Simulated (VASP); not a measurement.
# SrTlBr3 with BLYP: from relaxation to properties, part 3 of 6

Wanted: the relaxed cell of SrTlBr3 and its properties. The cell is invented: it takes the structure of a Materials Project entry for RbSrCl3 (space group 221 there), with some of its atoms replaced by other elements, volume scaled by an estimate. It may not be a known or stable phase.

VASP 6.6.1; BLYP; plane waves and PAW (Tl_d, Sr_sv, Br); invented cell.

So far, gap on the k-mesh (eV): step 2 (rough relaxation of the start cell) 3.32; step 3 (relaxing cell and atoms (BLYP)) 3.12. The relaxed cell has a = 6.076 Å (conventional setting).

**5. Bands along the symmetry lines (BLYP)**

Levels along the symmetry lines show where the bands peak and cross; KPOINTS_OPT computes them in the converged potential.

Contents of INCAR:

```
SYSTEM = SrTlBr3
PREC = Accurate
ENCUT = 400
EDIFF = 1E-06
NELM = 100
ISMEAR = 0
SIGMA = 0.05
LREAL = .FALSE.
ALGO = Normal
GGA = B5
ALDAX = 1
AGGAX = 1
AGGAC = 1
ALDAC = 0
NBANDS = 37
LORBIT = 11
LWAVE = .FALSE.
LCHARG = .FALSE.
KPAR = 2
```

Contents of POSCAR:

```
SrTlBr3
1.0
    6.0756620906      0.0000000000      0.0000000000
    0.0000000000      6.0756620906      0.0000000000
    0.0000000000      0.0000000000      6.0756620906
Tl Sr Br
1 1 3
Direct
    0.5000000000      0.5000000000      0.5000000000
    0.0000000000      0.0000000000      0.0000000000
    0.5000000000      0.0000000000      0.0000000000
    0.0000000000      0.5000000000      0.0000000000
    0.0000000000      0.0000000000      0.5000000000
```

Contents of KPOINTS:

```
Automatic mesh
0
Gamma
5 5 5
0 0 0
```

Contents of KPOINTS_OPT:

```
Line mode
16
Line-mode
Reciprocal
  0.00000000   0.00000000   0.00000000 GAMMA
  0.00000000   0.50000000   0.00000000 X

  0.00000000   0.50000000   0.00000000 X
  0.50000000   0.50000000   0.00000000 M

  0.50000000   0.50000000   0.00000000 M
  0.00000000   0.00000000   0.00000000 GAMMA

  0.00000000   0.00000000   0.00000000 GAMMA
  0.50000000   0.50000000   0.50000000 R

  0.50000000   0.50000000   0.50000000 R
  0.00000000   0.50000000   0.00000000 X

  0.50000000   0.50000000   0.00000000 M
  0.50000000   0.50000000   0.50000000 R
```

The projector-augmented-wave data sets are Tl_d, Sr_sv and Br (PBE family, release 64).

The run is started by

```sh
$ mpirun -np 2 vasp_std
```

The program printed:

```text
[... set-up lines as in an earlier step ...]
 entering main loop
       N       E                     dE             d eps       ncg     rms          rms(c)
DAV:   1     0.236111041054E+03    0.23611E+03   -0.16530E+04   748   0.823E+02
DAV:   2     0.217692106607E+01   -0.23393E+03   -0.22426E+03   972   0.193E+02
DAV:   3    -0.158719832406E+02   -0.18049E+02   -0.17945E+02   984   0.488E+01
DAV:   4    -0.165139697658E+02   -0.64199E+00   -0.64029E+00  1155   0.738E+00
DAV:   5    -0.165189137025E+02   -0.49439E-02   -0.49432E-02   907   0.682E-01    0.146E+01
DAV:   6    -0.155155147990E+02    0.10034E+01   -0.10840E+00   803   0.379E+00    0.919E+00
DAV:   7    -0.152003908400E+02    0.31512E+00   -0.12446E+00   850   0.338E+00    0.181E+00
DAV:   8    -0.151702077834E+02    0.30183E-01   -0.19350E-01   870   0.147E+00    0.420E-01
DAV:   9    -0.151679375965E+02    0.22702E-02   -0.10364E-02   954   0.350E-01    0.234E-01
DAV:  10    -0.151681428788E+02   -0.20528E-03   -0.12763E-03   888   0.166E-01    0.954E-02
DAV:  11    -0.151679241337E+02    0.21875E-03   -0.24194E-03   860   0.168E-01    0.285E-02
DAV:  12    -0.151679497745E+02   -0.25641E-04   -0.17110E-04   906   0.396E-02    0.153E-02
DAV:  13    -0.151679531936E+02   -0.34191E-05   -0.10720E-05   916   0.120E-02    0.968E-03
DAV:  14    -0.151679556181E+02   -0.24245E-05   -0.42185E-06   729   0.878E-03    0.368E-03
DAV:  15    -0.151679556383E+02   -0.20229E-07   -0.22712E-07   499   0.207E-03
   1 F= -.15167956E+02 E0= -.15167956E+02  d E =-.472310E-14
 Start KPOINTS_OPT (optional k-point list driver)
k-point batch [1-10\96]
       N       E                     dE             ncg
DAV:   1    -0.154569693070E+04   -0.35814E+04      740
DAV:   2    -0.378194152205E+04   -0.22362E+04      935
DAV:   3    -0.396712671396E+04   -0.18519E+03      990
DAV:   4    -0.397132124719E+04   -0.41945E+01     1013
DAV:   5    -0.397138212806E+04   -0.60881E-01      912
DAV:   6    -0.397138377458E+04   -0.16465E-02     1005
DAV:   7    -0.397138378630E+04   -0.11725E-04      899
DAV:   8    -0.397138378654E+04   -0.23388E-06      653
[...]
k-point batch [91-96\96]
       N       E                     dE             ncg
DAV:   1     0.254362425993E+04   -0.67922E+04      452
DAV:   2     0.120135033659E+04   -0.13423E+04      546
DAV:   3     0.110141025280E+04   -0.99940E+02      574
DAV:   4     0.109655714986E+04   -0.48531E+01      728
DAV:   5     0.109651812259E+04   -0.39027E-01      595
DAV:   6     0.109651715884E+04   -0.96375E-03      624
DAV:   7     0.109651712831E+04   -0.30535E-04      648
DAV:   8     0.109651712799E+04   -0.31551E-06      456
```

Run time: 2.3 min. Hardware: 2 MPI ranks of AMD EPYC 9R14 (Zen 4), shared host; peak memory 0.54 GiB; 4.6 min of CPU time.

OUTCAR, selected parts (step 5):

```text
   k-points           NKPTS =     10   k-points in BZ     NKDIM =     10   number of bands    NBANDS=     37

   NELECT =      44.0000    total number of electrons

 E-fermi :  -0.6334

 k-point     1 :       0.0000    0.0000    0.0000
  band No.  band energies     occupation
    ...
     18      -1.2504      2.00000
     19      -1.2504      2.00000
     20      -1.1392      2.00000
     21      -1.1392      2.00000
     22      -1.1392      2.00000
     23       3.2691      0.00000
     24       3.2691      0.00000
     25       3.2691      0.00000
     26       4.4754      0.00000
     27       4.4754      0.00000
    ...

  Total       -0.0072032     -0.0072032     -0.0072032      0.0000000      0.0000000     -0.0000000
  in kB       -0.0514583     -0.0514583     -0.0514583      0.0000000      0.0000000     -0.0000000
  external PRESSURE =      -0.0514583 kB  Pullay stress =       0.0000000 kB

  FREE ENERGIE OF THE ION-ELECTRON SYSTEM (eV)
  ---------------------------------------------------
  free  energy   TOTEN  =       -15.1679556383 eV

  energy  without entropy=      -15.1679556383  energy(sigma->0) =      -15.16795564

[... 9 parts as in an earlier step ...]

[... 8 further parts left out ...]
```

Spin-orbit coupling is off here; with elements this heavy it splits and shifts levels by tenths of an eV or more.

This step gave:

- bands: 37
- Fermi energy: -0.6334 eV
- pressure: -0.005146 GPa
- least gap on mesh and path: 2.999 eV
- least direct gap on mesh and path: 3.298 eV
- valence top at k: 0.5, 0.5, 0.5
- conduction bottom at k: 0, 0.5, 0
- least direct gap at k: 0, 0.5, 0

Electronic bands along the path, in eV, zero at the valence-band top; v1 is the highest filled band, c1 the lowest empty one:

```
          point     v4     v3     v2     v1    c1    c2    c3    c4
              Γ  -0.40  -0.29  -0.29  -0.29  4.12  4.12  4.12  5.33
0.53 of the way  -0.51  -0.44  -0.31  -0.31  3.40  3.94  3.94  5.37
              X  -0.55  -0.47  -0.30  -0.30  3.00  3.82  3.82  5.42
0.53 of the way  -0.63  -0.56  -0.45  -0.15  3.32  3.66  3.68  5.89
              M  -0.72  -0.64  -0.64   0.00  3.53  3.59  3.59  6.40
0.53 of the way  -0.51  -0.45  -0.40  -0.27  3.38  3.84  3.84  5.77
              Γ  -0.40  -0.29  -0.29  -0.29  4.12  4.12  4.12  5.33
0.53 of the way  -0.83  -0.25  -0.25  -0.19  3.26  3.88  3.88  6.23
              R  -1.24   0.00   0.00   0.00  4.03  4.03  4.03  6.89
0.47 of the way  -0.97  -0.23  -0.21  -0.12  3.55  3.56  3.95  6.22
              X  -0.55  -0.47  -0.30  -0.30  3.00  3.82  3.82  5.42
      jump to M  -0.72  -0.64  -0.64   0.00  3.53  3.59  3.59  6.40
0.47 of the way  -1.06  -0.21  -0.21   0.00  3.75  3.75  3.75  6.61
              R  -1.24   0.00   0.00   0.00  4.03  4.03  4.03  6.89
```

Of the projections kept (Tl, Sr, Br), the largest for each band there; the rest of the weight can lie on other orbitals:

```
point       v4       v3       v2       v1       c1       c2       c3       c4
    Γ  Br 1.00  Br 0.98  Br 0.98  Br 0.98  Tl 0.84  Tl 0.84  Tl 0.84  Sr 0.88
    X  Br 0.93  Br 1.00  Br 0.99  Br 0.99  Tl 0.87  Tl 0.86  Tl 0.86  Sr 0.89
    M  Br 0.98  Br 0.98  Br 0.98  Br 1.00  Tl 0.98  Tl 0.74  Tl 0.74  Sr 0.81
    Γ  Br 1.00  Br 0.98  Br 0.98  Br 0.98  Tl 0.84  Tl 0.84  Tl 0.84  Sr 0.88
    R  Br 0.90  Br 1.00  Br 1.00  Br 1.00  Tl 0.76  Tl 0.76  Tl 0.76  Br 0.60
    X  Br 0.93  Br 1.00  Br 0.99  Br 0.99  Tl 0.87  Tl 0.86  Tl 0.86  Sr 0.89
```

The path lowers the gap by 0.12 eV against the mesh alone, so a band edge lies off the mesh.

**6. Total and projected DOS (BLYP)**

A density of states needs more k-points than a total energy; ISMEAR = -5 takes tetrahedra, and LORBIT projects the states on the PAW spheres. The mesh is finer than in the run before.

Edit INCAR of step 5 so:

```diff
@@ -5,3 +5,3 @@
 NELM = 100
-ISMEAR = 0
+ISMEAR = -5
 SIGMA = 0.05
@@ -19 +19,2 @@
 KPAR = 2
+NEDOS = 2001
```

POSCAR is that of step 5.

Contents of KPOINTS:

```
Automatic mesh
0
Gamma
7 7 7
0 0 0
```

The run is started by

```sh
$ mpirun -np 2 vasp_std
```

The program printed:

```text
[... set-up lines as in an earlier step ...]
 entering main loop
       N       E                     dE             d eps       ncg     rms          rms(c)
DAV:   1     0.240838094879E+03    0.24084E+03   -0.16391E+04  1504   0.820E+02
DAV:   2     0.208460836244E+01   -0.23875E+03   -0.22978E+03  1904   0.194E+02
DAV:   3    -0.159344819891E+02   -0.18019E+02   -0.17911E+02  2016   0.489E+01
DAV:   4    -0.165148436058E+02   -0.58036E+00   -0.57903E+00  2262   0.712E+00
DAV:   5    -0.165188249568E+02   -0.39814E-02   -0.39805E-02  1854   0.650E-01    0.146E+01
DAV:   6    -0.155156020867E+02    0.10032E+01   -0.10882E+00  1621   0.379E+00    0.920E+00
DAV:   7    -0.152001197207E+02    0.31548E+00   -0.12315E+00  1718   0.338E+00    0.181E+00
DAV:   8    -0.151700996726E+02    0.30020E-01   -0.19346E-01  1749   0.147E+00    0.414E-01
DAV:   9    -0.151678893702E+02    0.22103E-02   -0.10295E-02  1895   0.349E-01    0.235E-01
DAV:  10    -0.151680836549E+02   -0.19428E-03   -0.12668E-03  1764   0.165E-01    0.948E-02
DAV:  11    -0.151678674254E+02    0.21623E-03   -0.24411E-03  1720   0.169E-01    0.291E-02
DAV:  12    -0.151678935504E+02   -0.26125E-04   -0.17337E-04  1832   0.398E-02    0.151E-02
DAV:  13    -0.151678969203E+02   -0.33698E-05   -0.10890E-05  1844   0.121E-02    0.952E-03
DAV:  14    -0.151678993437E+02   -0.24235E-05   -0.40522E-06  1392   0.868E-03    0.316E-03
DAV:  15    -0.151678993601E+02   -0.16375E-07   -0.21486E-07  1019   0.201E-03
   1 F= -.15167899E+02 E0= -.15167899E+02  d E =0.000000E+00
```

Run time: 59 s. Hardware: 2 MPI ranks; peak memory 0.54 GiB.

From OUTCAR (step 6):

```text
   k-points           NKPTS =     20   k-points in BZ     NKDIM =     20   number of bands    NBANDS=     37

   NELECT =      44.0000    total number of electrons

 E-fermi :  -0.8665

 k-point     1 :       0.0000    0.0000    0.0000
  band No.  band energies     occupation
    ...
     18      -1.2504      2.00000
     19      -1.2504      2.00000
     20      -1.1393      2.00000
     21      -1.1393      2.00000
     22      -1.1393      2.00000
     23       3.2691      0.00000
     24       3.2691      0.00000
     25       3.2691      0.00000
     26       4.4754      0.00000
     27       4.4754      0.00000
    ...

  Total       -0.0079231     -0.0079231     -0.0079231     -0.0000000     -0.0000000      0.0000000
  in kB       -0.0566012     -0.0566012     -0.0566012     -0.0000000     -0.0000000      0.0000000
  external PRESSURE =      -0.0566012 kB  Pullay stress =       0.0000000 kB

  FREE ENERGIE OF THE ION-ELECTRON SYSTEM (eV)
  ---------------------------------------------------
  free  energy   TOTEN  =       -15.1678993601 eV

  energy  without entropy=      -15.1678993601  energy(sigma->0) =      -15.16789936

[... 8 parts as in an earlier step ...]

[... 9 further parts left out ...]
```

Numbers from this step:

```yaml
irreducible_k_points: 20
fermi_energy: -0.8665 eV
pressure: -0.005660 GPa
valence_top_at_k: 0.4286, 0.4286, 0.4286
conduction_bottom_at_k: 0.4286, 0, 0
least_direct_gap_at_k: 0.4286, 0, 0
gap_on_the_k_mesh: 3.061 eV
least_direct_gap_on_the_k_mesh: 3.339 eV
```

The density of states has structure finer than the step of the table below, so its rows give means over 0.5 eV, whole bins alone (the curve runs from -10.0 to 6.60 eV). Peaks (eV: height): total -4.34: 8.32, -1.15: 26.4, -0.65: 11.7, -0.32: 24.8, -0.01: 13.5, 3.88: 15.5, 6.43: 10.8; Tl d -1.05: 0.0054, -0.32: 0.0102, 3.83: 0.0021, 6.43: 0.0117.

States under -10.0 eV and over 6.6 eV are left out, among them most of the Tl d (centred near -10.4 eV) states; flat bands give spikes narrower than the energy grid, so sums over such rows miss the true count of states. Table of density of states by energy, zero at the valence-band top; means over each step; values in states/eV/cell:

```
energy (eV)   total     Tl d
       -5.0       0        0
       -4.5   0.814        0
       -4.0  2.4e-4        0
       -3.5       0        0
       -3.0       0        0
       -2.5       0        0
       -2.0    1.26   1.1e-4
       -1.5    3.00   3.6e-4
       -1.0    14.0  0.00346
       -0.5    12.8  0.00486
        0.0    5.08  0.00134
        0.5       0        0
        1.0       0        0
        1.5       0        0
        2.0       0        0
        2.5       0        0
        3.0   0.430   2.2e-5
        3.5    5.41   6.6e-4
        4.0    5.88   7.5e-4
        4.5       0        0
        5.0       0        0
        5.5    1.65  0.00179
        6.0    4.03  0.00387
```

The gap on this mesh is 3.06 eV, over the 3.00 eV of the band run, since this mesh misses a band edge.

[end of part 3 of 6]

[Lines on the potential files, build, host, timing and source positions are cut from VASP's logs without a mark.]

[Logs are printed without paths, hosts, clocks, repeated set-up lines and the standing remarks that a program may print on its own settings, such as how far it seeks lower states.]

[Hosts, paths, dates, database ids (printed as entryN), source tags and the programs' standing remarks are cut or masked in the printed files.]

[A measured line is paired with the nearest computed mode of its activity, which favours agreement.]

[In band tables of VASP the shares of atoms and orbitals are scaled to a sum of 1 inside the atoms' spheres.]
